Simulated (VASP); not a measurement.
# MgAsW in VASP: a series of runs

The runs below take MgAsW through single point, with PBE.

All numbers are computed with VASP 6.6.1; they aren't measurements. Logs are shortened: lines on timing, memory, paths and dates and some standing lists are left out, and cuts for length are marked.

## 1. The structure

The cell holds a slab with vacuum, 6 atoms: a = 4.447 Å, b = 4.495 Å, c = 23.322 Å, α = 90.00°, β = 90.00°, γ = 91.46°.

The cell was built by a generator and needn't be a form met in nature.

## 2. Single point, PBE

Input file INCAR:

```
ALGO = Normal ; EDIFF = 1E-6
ENCUT = 520 ; GGA = PE
ISIF = 2 ; ISMEAR = -1
LASPH = True ; LCHARG = False
LREAL = False ; LWAVE = False
NBANDS = 30 ; NELM = 100
PREC = Accurate ; SIGMA = 0.05
```

Input file KPOINTS:

```
k-points
0
Gamma
  3 3 1
```

Input file POSCAR:

```
MgAsW
1.0
    4.4470620000      0.0000000000      0.0000000000
   -0.1146710000      4.4936080000      0.0000000000
    0.0000000000      0.0000000000     23.3220791400
W Mg As
2 2 2
Direct
    0.1440092773      0.3740281751      0.3980416130
    0.6180337679      0.8528440843      0.5332250150
    0.1342691707      0.8855013610      0.4634609091
    0.6516960056      0.3558401178      0.6024956401
    0.6050205263      0.3807134490      0.4675191665
    0.1175137893      0.8553959313      0.6020717928
```

Potentials or basis: VASP PAW PBE potentials, release 64 (W_sv, Mg, As).

Command:

```console
cat potpaw_PBE.64/W_sv/POTCAR potpaw_PBE.64/Mg/POTCAR potpaw_PBE.64/As/POTCAR > POTCAR
mpirun -np 1 vasp_std > vasp.out
```

OUTCAR:

```text
EDIFF = 1E-6
   ENCUT = 520
   GGA = PE
   ISIF = 2
   ISMEAR = -1
   LASPH = True
   LREAL = False
   NELM = 100
   PREC = Accurate

 ion  position               nearest neighbor table
   1  0.144  0.374  0.398-   5 2.61   3 2.67   3 2.76   5 2.89
   2  0.618  0.853  0.533-   5 2.62   3 2.70   6 2.74   6 2.74   4 2.76   4 2.78   3 2.81   5 2.83

   3  0.134  0.886  0.463-   1 2.67   2 2.70   1 2.76   2 2.81   5 3.02   5 3.13   5 3.23   6 3.24
                             5 3.28
   4  0.652  0.356  0.602-   2 2.76   2 2.78   6 3.02   6 3.10   5 3.16   6 3.23
   5  0.605  0.381  0.468-   1 2.61   2 2.62   2 2.83   1 2.89   3 3.02   3 3.13   4 3.16   3 3.23
                             3 3.28
   6  0.118  0.855  0.602-   2 2.74   2 2.74   4 3.02   4 3.10   4 3.23   3 3.24

  LATTYP: Found a simple monoclinic cell.
 ALAT       =     4.4470620000
 B/A-ratio  =     5.2443791294
 C/A-ratio  =     1.0107956419
 COS(beta)  =    -0.0255103875

  Lattice vectors:

 A1 = (   4.4470620000,   0.0000000000,   0.0000000000)
 A2 = (   0.0000000000,   0.0000000000, -23.3220791400)
 A3 = (  -0.1146710000,   4.4936080000,   0.0000000000)

Analysis of symmetry for initial positions (statically):
=====================================================================
 Subroutine PRICEL returns:
 Original cell was already a primitive cell.

 Routine SETGRP: Setting up the symmetry group for a
 simple monoclinic supercell.

 Subroutine GETGRP returns: Found  1 space group operations
 (whereof  1 operations were pure point group operations)
 out of a pool of  4 trial point group operations.

The static configuration has the point symmetry C_1 .

Analysis of symmetry for dynamics (positions and initial velocities):
=====================================================================
 Subroutine PRICEL returns:
 Original cell was already a primitive cell.

 Routine SETGRP: Setting up the symmetry group for a
 simple monoclinic supercell.

 Subroutine GETGRP returns: Found  1 space group operations
 (whereof  1 operations were pure point group operations)
 out of a pool of  4 trial point group operations.

The dynamic configuration has the point symmetry C_1 .

 Subroutine INISYM returns: Found  1 space group operations
 (whereof  1 operations are pure point group operations),
 and found     1 'primitive' translations

----------------------------------------------------------------------------------------

                                     Primitive cell

  volume of cell :     466.0533

  direct lattice vectors                    reciprocal lattice vectors
     4.447062000  0.000000000  0.000000000     0.224867564  0.005738326  0.000000000
    -0.114671000  4.493608000  0.000000000     0.000000000  0.222538326  0.000000000
     0.000000000  0.000000000 23.322079140     0.000000000  0.000000000  0.042877824

  length of vectors
     4.447062000  4.495070889 23.322079140     0.224940770  0.222538326  0.042877824

  position of ions in fractional coordinates (direct lattice)
     0.144009277  0.374028175  0.398041613
     0.618033768  0.852844084  0.533225015
     0.134269171  0.885501361  0.463460909
     0.651696006  0.355840118  0.602495640
     0.605020526  0.380713449  0.467519166
     0.117513789  0.855395931  0.602071793

  ion indices of the primitive-cell ions
   primitive index   ion index
                 1           1
                 2           2
                 3           3
                 4           4
                 5           5
                 6           6

----------------------------------------------------------------------------------------

 KPOINTS: k-points

Automatic generation of k-mesh.
 Grid dimensions read from file:
 generate k-points for:    3    3    1

 Generating k-lattice:

  Cartesian coordinates                     Fractional coordinates (reciprocal lattice)
     0.074955855  0.001912775  0.000000000     0.333333333 -0.000000000  0.000000000
     0.000000000  0.074179442  0.000000000     0.000000000  0.333333333  0.000000000
     0.000000000  0.000000000  0.042877824     0.000000000  0.000000000  1.000000000

  Length of vectors
     0.074980257  0.074179442  0.042877824

  Shift w.r.t. Gamma in fractional coordinates (k-lattice)
     0.000000000  0.000000000  0.000000000

 Subroutine IBZKPT returns following result:
 ===========================================

 Found      5 irreducible k-points:

 Following reciprocal coordinates:
            Coordinates               Weight
  0.000000  0.000000  0.000000      1.000000
  0.333333  0.000000  0.000000      2.000000
  0.000000  0.333333  0.000000      2.000000
  0.333333  0.333333  0.000000      2.000000
 -0.333333  0.333333  0.000000      2.000000
   k-points           NKPTS =      5   k-points in BZ     NKDIM =      5   number of bands    NBANDS=     30
   number of dos      NEDOS =    301   number of ions     NIONS =      6
   total plane-waves  NPLWV = 233280
   dimension x,y,z NGX =    36 NGY =   36 NGZ =  180
   dimension x,y,z NGXF=    72 NGYF=   72 NGZF=  360
   ions per type =               2   2   2
   NGX,Y,Z   is equivalent  to a cutoff of  13.46, 13.31, 12.83 a.u.
   NGXF,Y,Z  is equivalent  to a cutoff of  26.92, 26.63, 25.66 a.u.
 SYSTEM =  unknown system
   PREC   = accura    normal or accurate (medium, high low for compatibility)
   ISTART =      0    job   : 0-new  1-cont  2-samecut
   ICHARG =      2    charge: 1-file 2-atom 10-const
   ISPIN  =      1    spin polarized calculation?
   LNONCOLLINEAR =      F non collinear calculations
   LSORBIT =      F    spin-orbit coupling
   LASPH  =      T    aspherical Exc in radial PAW
   ENCUT  =  520.0 eV  38.22 Ry    6.18 a.u.   8.27  8.36 43.36*2*pi/ulx,y,z
   NELM   =    100;   NELMIN=  2; NELMDL= -5     # of ELM steps
   EDIFF  = 0.1E-05   stopping-criterion for ELM
   LREAL  =      F    real-space projection
   EDIFFG = 0.1E-04   stopping-criterion for IOM
   NSW    =      0    number of steps for IOM
   IBRION =     -1    ionic relax: 0-MD 1-quasi-New 2-CG
   NFREE  =      0    steps in history (QN), initial steepest desc. (CG)
   ISIF   =      2    stress and relaxation
   ISYM   =      2    0-nonsym 1-usesym 2-fastsym
   POTIM  = 0.5000    time-step for ionic-motion
   TEBEG  =    0.0;   TEEND  =   0.0 temperature during run
   PSTRESS=    0.0 pullay stress
   NELECT =      42.0000    total number of electrons
   NUPDOWN=      -1.0000    fix difference up-down
   EMIN   =  10.00;   EMAX   =-10.00  energy-range for DOS
   EFERMI =   0.00;   METHOD = LEGACY
   ISMEAR =    -1;   SIGMA  =   0.05  broadening in eV -4-tet -1-fermi 0-gaus
   EFERMI_NEDOS =   21; number of points for ismear=-14 and -15
   IALGO  =     38    algorithm
   IMIX   =      4    mixing-type and parameters
     AMIX     =   0.40;   BMIX     =  1.00
     AMIX_MAG =   1.60;   BMIX_MAG =  1.00
  volume/ion in A,a.u.               =      77.68       524.18
  Fermi-wavevector in a.u.,A,eV,Ry     =   0.733972  1.387006  7.329657  0.538715
  Thomas-Fermi vector in A             =   1.826811
   LORBIT       =      0    0 simple, 1 ext, 2 COOP (PROOUT), +10 PAW based schemes
   GGA     = PE    functional components
   LHFCALC =     F    Hartree Fock is set to
   AEXX    =    0.0000 exact exchange contribution
   IVDW    =     0    specifies the selected vdW correction
   LEPSILON=     F    determine dielectric tensor
   LRPA    =     F    only Hartree local field effects (RPA)
 non-spin polarized calculation
  energy-cutoff  :      520.00
  volume of cell :      466.05
 maximum number of plane-waves:     12589
 NGX is ok and might be reduce to    36
   NGX = 17   NGY = 17   NGZ = 87

 number of electron      42.0000000 magnetization

 Free energy of the ion-electron system (eV)
  ---------------------------------------------------
  ext. energy  EPLUGINS =         0.00000000
  ---------------------------------------------------
  free energy    TOTEN  =       -29.76787049 eV

  energy without entropy =      -29.63486211  energy(sigma->0) =      -29.70136630

 E-fermi :  -1.2688     XC(G=0):  -3.5835

 val. band max:       -1.2777717295   @ k =   0.0000   0.3333   0.0000
 cond. band min:      -1.2529536705   @ k =   0.3333   0.3333   0.0000
 fundamental gap:      0.0248180590
 Fermi energy:        -1.2687516686

 k-point     1 :       0.0000    0.0000    0.0000
  band No.  band energies     occupation
      1     -75.1385      2.00000
      2     -75.0815      2.00000
      3     -39.3957      2.00000
      4     -39.3765      2.00000
      5     -39.3509      2.00000
      6     -39.3193      2.00000
[... 22 lines left out ...]
     29       1.5594      0.00000
     30       2.1559      0.00000

 k-point     2 :       0.3333    0.0000    0.0000
  band No.  band energies     occupation
      1     -75.1385      2.00000
      2     -75.0815      2.00000
      3     -39.3955      2.00000
      4     -39.3795      2.00000
      5     -39.3544      2.00000
      6     -39.3191      2.00000
[... 22 lines left out ...]
     29       1.4317      0.00000
     30       2.1004      0.00000

 k-point     3 :       0.0000    0.3333    0.0000
  band No.  band energies     occupation
      1     -75.1385      2.00000
      2     -75.0815      2.00000
      3     -39.3954      2.00000
      4     -39.3764      2.00000
      5     -39.3508      2.00000
      6     -39.3198      2.00000
[... 22 lines left out ...]
     29       1.4535      0.00000
     30       1.7649      0.00000

 k-point     4 :       0.3333    0.3333    0.0000
  band No.  band energies     occupation
      1     -75.1384      2.00000
      2     -75.0815      2.00000
      3     -39.3952      2.00000
      4     -39.3794      2.00000
      5     -39.3542      2.00000
      6     -39.3196      2.00000
[... 22 lines left out ...]
     29       1.5113      0.00000
     30       2.4573      0.00000

 k-point     5 :      -0.3333    0.3333    0.0000
  band No.  band energies     occupation
      1     -75.1385      2.00000
      2     -75.0815      2.00000
      3     -39.3952      2.00000
      4     -39.3794      2.00000
      5     -39.3542      2.00000
      6     -39.3196      2.00000
[... 22 lines left out ...]
     29       1.4891      0.00000
     30       2.4674      0.00000

------------------------ aborting loop because EDIFF is reached ----------------------------------------

  FORCE on cell =-STRESS in cart. coord.  units (eV):
  Direction    XX          YY          ZZ          XY          YZ          ZX
  --------------------------------------------------------------------------------------
  -------------------------------------------------------------------------------------
  Total      -11.9296635     -3.2366638     -5.0594086     -0.1186857     -0.1786128      0.6463467
  in kB      -41.0112628    -11.1268578    -17.3930081     -0.4080125     -0.6140272      2.2219817
  external PRESSURE =     -23.1770429 kB  Pullay stress =       0.0000000 kB

 VOLUME and BASIS-vectors are now :
 -----------------------------------------------------------------------------
  energy-cutoff  :      520.00
  volume of cell :      466.05
      direct lattice vectors                 reciprocal lattice vectors
     4.447062000  0.000000000  0.000000000     0.224867564  0.005738326  0.000000000
    -0.114671000  4.493608000  0.000000000     0.000000000  0.222538326  0.000000000
     0.000000000  0.000000000 23.322079140     0.000000000  0.000000000  0.042877824

 POSITION                                       TOTAL-FORCE (eV/Angst)
 -----------------------------------------------------------------------------------
      0.59753      1.68074      9.28316        -0.037374      0.331511      1.616852
      2.65064      3.83235     12.43592         0.270570      0.141980      1.457860
      0.49556      3.97910     10.80887        -0.413147     -0.126014     -0.579070
      2.85733      1.59901     14.05145         0.070276     -0.027981      0.020496
      2.64691      1.71078     10.90352         0.138015     -0.388779     -0.996544
      0.42450      3.84381     14.04157        -0.028340      0.069282     -1.519593
 -----------------------------------------------------------------------------------
    total drift:                               -0.000065     -0.000024     -0.000051

  FREE ENERGIE OF THE ION-ELECTRON SYSTEM (eV)
  ---------------------------------------------------
  free  energy   TOTEN  =       -29.7678704855 eV

  energy  without entropy=      -29.6348621080  energy(sigma->0) =      -29.70136630
```

Wall time 96 s (1 thread of Intel Xeon 6975P-C (Granite Rapids), shared host); peak memory 0.54 GiB.

Results:

* Free energy: -29.7679 eV
* Largest force: 1.651 eV/Å
* Band gap on the k mesh: none (metal or under the smearing width)

Forces on the atoms (eV/Å):
```
W   -0.037  0.332  1.617
W    0.271  0.142  1.458
Mg  -0.413 -0.126 -0.579
Mg   0.070 -0.028  0.020
As   0.138 -0.389 -0.997
As  -0.028  0.069 -1.520
```

Levels at points of the mesh, in eV from the Fermi level:
```
           k point  band 18  band 19  band 20  band 21  band 22  band 23  band 24  band 25
(0.00, 0.00, 0.00)    -0.95    -0.70    -0.22    -0.13     0.18     0.46     0.60     0.85
```

Caveat: the k mesh is coarse (spacing up to 0.47 Å⁻¹), so the values aren't converged. The run has no spin-orbit coupling, so splittings on W are missing.

[end of part 1 of 2]
